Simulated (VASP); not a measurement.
```yaml
crystal:
  lattice:
    - [5.42247, 0.00000, 0.00000]
    - [0.00000, 3.83427, 0.00000]
    - [0.00000, 0.00000, 26.53737]
  atoms:
    - { symbol: Cu, position: [0.92083, 0.00000, 0.66608] }
    - { symbol: Cu, position: [0.64630, 0.50000, 0.61966] }
    - { symbol: Cu, position: [0.92157, 0.00000, 0.57011] }
    - { symbol: Cu, position: [0.42157, 0.50000, 0.42989] }
    - { symbol: Cu, position: [0.14630, 0.00000, 0.38034] }
    - { symbol: Cu, position: [0.42083, 0.50000, 0.33392] }
    - { symbol: Cl, position: [0.27053, 0.00000, 0.61839] }
    - { symbol: Cl, position: [0.75084, 0.50000, 0.70098] }
    - { symbol: Cl, position: [0.23993, 0.00000, 0.46216] }
    - { symbol: Cl, position: [0.73993, 0.50000, 0.53784] }
    - { symbol: Cl, position: [0.25084, 0.00000, 0.29902] }
    - { symbol: Cl, position: [0.77053, 0.50000, 0.38161] }
```

The numbers are results of PBE GGA, VASP's PBE PAW potentials (set 64) (plane waves; VASP), not measurements. Settings: PREC = Normal, 400 eV cut-off, 4×5×1 Γ-centred mesh, Gaussian smearing of 0.050 eV, potentials Cu Cl.

### Question
What does the run give for the energy per atom (σ→0)?

### Answer

The energy per atom (σ→0) comes out as -3208 meV/atom.

The cell is a thin slab with vacuum, built from CuCl (zinc blende): (110) face.
